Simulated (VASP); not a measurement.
A convergence study with VASP on LiF (space group no. 225 when undisturbed): the Fermi-Dirac smearing width (SIGMA, in eV) is varied, all else stays as given below, so the limit is that of these other settings. One atom is moved off its site, so that forces are finite.

```yaml
crystal:
  lattice:
    - [0.00000, 2.02104, 2.02104]
    - [2.02104, 0.00000, 2.02104]
    - [2.02104, 2.02104, 0.00000]
  atoms:
    - { symbol: Li, position: [0.01237, 0.01237, 0.98763] }
    - { symbol: F, position: [0.50000, 0.50000, 0.50000] }
```

Calculation: PBE GGA, VASP's PBE PAW potentials (set 64) (plane waves; VASP). The last row used: 400 eV cut-off, 10×10×10 Γ-centred mesh, Fermi-Dirac smearing of 0.020 eV, potentials Li_sv F.

Gaps are read on the run's mesh, which can miss a band edge. E is the energy extrapolated to zero smearing, not the free energy. The cut-off is low for Li_sv, so the large negative pressure is mostly Pulay stress from the incomplete basis, not a property of LiF at this volume.

```csv
setting,E (eV/atom),pressure (GPa),gap on the mesh (eV),irreducible k-points
SIGMA = 1.0,-4.8385,-10.73,9.245,102
SIGMA = 0.5,-4.8548,-11.27,9.238,102
SIGMA = 0.2,-4.8549,-11.27,9.238,102
SIGMA = 0.1,-4.8549,-11.27,9.238,102
SIGMA = 0.02,-4.8549,-11.27,9.238,102
```

Left out are rungs that failed or repeat a setting and relaxations that didn't move; long series are thinned to 24 rows.

The structure is a typed LiF crystal (space group no. 225). The cell was not relaxed at this level, it is distorted from the ideal structure.
